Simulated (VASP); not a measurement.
Calculation: PBE GGA, VASP's PBE PAW potentials (set 64) (plane waves; VASP).

Input for VASP

INCAR:
```
SYSTEM = BN
PREC = Normal
ENCUT = 500
EDIFF = 1E-8
NELM = 1
ALGO = Exact
LREAL = .FALSE.
LASPH = .TRUE.
ISMEAR = 0
SIGMA = 0.01
GGA = PE
LWAVE = .TRUE.
LCHARG = .FALSE.
NBANDS = 332
LOPTICS = .TRUE.
```

File POSCAR:
```
BN
1.0
  0.0000000000   1.8544690000   1.8544690000
  1.8544690000   0.0000000000   1.8544690000
  1.8544690000   1.8544690000   0.0000000000
B N
1 1
direct
  0.0000000000   0.0000000000   0.0000000000
  0.2500000000   0.2500000000   0.2500000000
```

File KPOINTS:
```
Automatic mesh
0
gamma
 6 6 6
```

POTCAR, in this order: B_GW N_GW_new (PBE.64 set). Program: vasp_std. Read from the step before: WAVECAR.

Output

**OSZICAR**
```
       N       E                     dE             d eps       ncg     rms          rms(c)
DIA:   1    -0.173904428234E+02   -0.17390E+02    0.00000E+00     0   0.000E+00
   1 F= -.17390443E+02 E0= -.17390443E+02  d E =0.000000E+00
 imaginary and real dielectric function
```

OUTCAR:
```


 plasma frequency squared (from intraband transitions) (eV^2)
  --------------------------------------------------------------------------------------
       0.000       0.000       0.000
       0.000       0.000       0.000
       0.000       0.000       0.000

 plasma frequency squared (from interband transitions, int dw w eps(2)(w)) (eV^2)
  --------------------------------------------------------------------------------------
     887.134       0.000       0.000       0.000      -0.000       0.000
       0.000      -0.000     887.134       0.000       0.000      -0.000
      -0.000      -0.000       0.000       0.000     887.134       0.000
```
(Selected blocks of OUTCAR.)

File OUTCAR:
```
 val. band max:        7.6903920119   @ k =   0.0000   0.0000   0.0000

 cond. band min:      12.0604613462   @ k =   0.5000   0.5000   0.0000



 k-point     1 :       0.0000    0.0000    0.0000
  band No.  band energies     occupation
      1     -11.6956      2.00000
      2       7.6899      2.00000
      3       7.6904      2.00000
      4       7.6904      2.00000
      5      16.1381      0.00000
      6      16.1381      0.00000
      7      16.1381      0.00000
      8      16.8168      0.00000
      9      31.0245      0.00000
     10      34.5320      0.00000
     11      34.5320      0.00000
     12      35.1218      0.00000
     13      35.1218      0.00000
     14      35.1218      0.00000
     15      41.7747      0.00000
     16      52.1999      0.00000
     17      52.2004      0.00000
     18      52.2004      0.00000
     19      72.2072      0.00000
     20      72.2073      0.00000
     21      72.2073      0.00000
     22      76.3262      0.00000
     23      76.3262      0.00000
     24      78.7661      0.00000
     25      78.7661      0.00000
     26      78.7662      0.00000
     27      82.5475      0.00000
     28      82.5477      0.00000
     29      82.5477      0.00000
     30      88.7446      0.00000
     31     101.4076      0.00000
     32     101.4077      0.00000
     33     101.4077      0.00000
     34     105.1759      0.00000
     35     105.1759      0.00000
     36     106.7676      0.00000
     37     106.7676      0.00000
     38     106.7676      0.00000
     39     108.9804      0.00000
     40     108.9804      0.00000
     41     111.0142      0.00000
     42     111.0142      0.00000
     43     111.0142      0.00000
     44     111.9704      0.00000
     45     111.9704      0.00000
     46     111.9705      0.00000
     47     112.1639      0.00000
     48     113.0939      0.00000
     49     113.0939      0.00000
     50     113.0939      0.00000
     51     120.0589      0.00000
     52     121.5592      0.00000
...
```

This step diagonalises the Hamiltonian once, starting from the orbitals of the step before, to get many empty bands. Its total energy is only as well converged as the density from that step.

The compound is BN in the zinc blende structure. This cell is one point of a volume scan, at 1.08 of the reference volume. The k-mesh is coarse (spacing up to 0.49 per Å, 2π included), so the numbers may not be converged in it.
